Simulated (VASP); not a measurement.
A convergence study with VASP on SnO$_{2}$ (rutile): a few settings are varied, all else stays as given below, so the limit is that of these other settings. The cell's lengths are 1 % over those of the tabulated start and one atom is moved, so it is off equilibrium.

```
CELL_PARAMETERS angstrom
      4.78740     0.00000     0.00000
      0.00000     4.78740     0.00000
      0.00000     0.00000     3.22190
ATOMIC_POSITIONS crystal
  Sn 0.00000 0.00000 0.00000
  Sn 0.50000 0.50000 0.50000
  O  0.30700 0.30700 0.00000
  O  0.80700 0.19300 0.50000
  O  0.19300 0.80700 0.50000
  O  0.70566 0.69300 0.00000
```

All values below come from PBE GGA, VASP's PBE PAW potentials (set 64) (plane waves; VASP). The last row used: 700 eV cut-off, 4×4×6 Γ-centred mesh, Gaussian smearing of 0.050 eV, potentials Sn_d O.

```csv
setting,E (eV/atom),pressure (GPa),largest force (eV/Å),electronic steps
"ALGO = Normal, EDIFF = 1E-2",-6.2142,3.74,0.850,10
"ALGO = Normal, EDIFF = 1E-3",-6.2142,4.27,0.842,10
"ALGO = Normal, EDIFF = 1E-4",-6.2143,4.29,0.842,12
"ALGO = Normal, EDIFF = 1E-5",-6.2143,4.29,0.842,12
"ALGO = Normal, EDIFF = 1E-6",-6.2143,4.27,0.842,13
"ALGO = Normal, EDIFF = 1E-8",-6.2143,4.30,0.842,20
"ALGO = Normal, EDIFF = 1E-9",-6.2143,4.30,0.842,21
"ALGO = Fast, EDIFF = 1E-2",-6.2146,3.36,0.823,10
"ALGO = Fast, EDIFF = 1E-3",-6.2142,4.71,0.837,12
"ALGO = Fast, EDIFF = 1E-4",-6.2143,4.30,0.841,13
"ALGO = Fast, EDIFF = 1E-5",-6.2143,4.37,0.842,15
"ALGO = Fast, EDIFF = 1E-6",-6.2143,4.29,0.842,16
"ALGO = Fast, EDIFF = 1E-7",-6.2143,4.30,0.842,19
"ALGO = Fast, EDIFF = 1E-8",-6.2143,4.30,0.842,21
"ALGO = Fast, EDIFF = 1E-9",-6.2143,4.30,0.842,24
"ALGO = All, EDIFF = 1E-2",-6.2141,4.62,0.829,12
"ALGO = All, EDIFF = 1E-3",-6.2142,4.10,0.848,13
"ALGO = All, EDIFF = 1E-4",-6.2143,4.30,0.842,15
"ALGO = All, EDIFF = 1E-5",-6.2143,4.26,0.841,16
"ALGO = All, EDIFF = 1E-6",-6.2143,4.29,0.842,19
"ALGO = All, EDIFF = 1E-7",-6.2143,4.31,0.842,22
"ALGO = All, EDIFF = 1E-8",-6.2143,4.31,0.842,22
"ALGO = All, EDIFF = 1E-9",-6.2143,4.31,0.842,22
```

Left out are rungs that failed or repeat a setting and relaxations that didn't move; long series are thinned to 24 rows.

The compound is SnO2 in the rutile structure. The cell was not relaxed at this level, it is distorted from the ideal structure.
